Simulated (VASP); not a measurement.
Here is a VASP 6.6.1 calculation.

INCAR

```
  PREC = Accurate
  ENCUT = 450
  EDIFF = 1E-6
  ISMEAR = 0
  SIGMA = 0.1
  LREAL = F
  LASPH = T
  NELM = 80
  ALGO = Fast
  ISIF = 2
  LWAVE = F
  LCHARG = F
  GGA = CX
  LUSE_VDW = T
  AGGAC = 0.0
  IBRION = 2
  NSW = 40
  EDIFFG = -0.02
```

Contents of KPOINTS:

```
Automatic mesh
0
Gamma
  14 14 1
```

File POSCAR:

```
Cu5C2
1.0
    2.4600000000      0.0000000000      0.0000000000
    1.2300000000      2.1304224933      0.0000000000
    0.0000000000      0.0000000000     30.0000000000
Cu C
5 2
Direct
    0.6666666667      0.6666666667      0.1333333333
    0.3333333333      0.3333333333      0.2029040408
    0.0000000000      0.0000000000      0.2724747482
    0.6666666667      0.6666666667      0.3420454556
    0.3333333333      0.3333333333      0.4116161631
    0.3333333333      0.3333333333      0.5182828297
    0.0000000000      0.0000000000      0.5182828297
```

Potentials or basis: VASP PAW PBE potentials, release 64 (Cu, C).

The run is started by

```bash
$ cat potpaw_PBE.64/Cu/POTCAR potpaw_PBE.64/C/POTCAR > POTCAR
$ mpirun -np 1 vasp_std > vasp.out
```

Q: Estimate the band gap on the k mesh.

A: None (metal or under the smearing width).

Q: Predict the energy gained by relaxing.

A: 2.5 meV/atom.

Final structure:
```cif
data_structure
_symmetry_space_group_name_H-M 'P 1'
_symmetry_Int_Tables_number 1
_cell_length_a 2.4600
_cell_length_b 2.4600
_cell_length_c 30.0000
_cell_angle_alpha 90.000
_cell_angle_beta 90.000
_cell_angle_gamma 60.000
_cell_volume 157.23
loop_
_atom_site_label
_atom_site_type_symbol
_atom_site_fract_x
_atom_site_fract_y
_atom_site_fract_z
_atom_site_occupancy
Cu1 Cu 0.66667 0.66667 0.13256 1
Cu2 Cu 0.33333 0.33333 0.20261 1
Cu3 Cu 0.00000 0.00000 0.27252 1
Cu4 Cu 0.66667 0.66667 0.34225 1
Cu5 Cu 0.33333 0.33333 0.41203 1
C1 C 0.33333 0.33333 0.51848 1
C2 C 0.00000 0.00000 0.51849 1
```

The vdW-DF-cx relaxation behind this (7 atoms in its input) took 31 min of wall time on one MPI rank of Intel Xeon Platinum 8488C (Sapphire Rapids). The host was shared, so the time is rough.
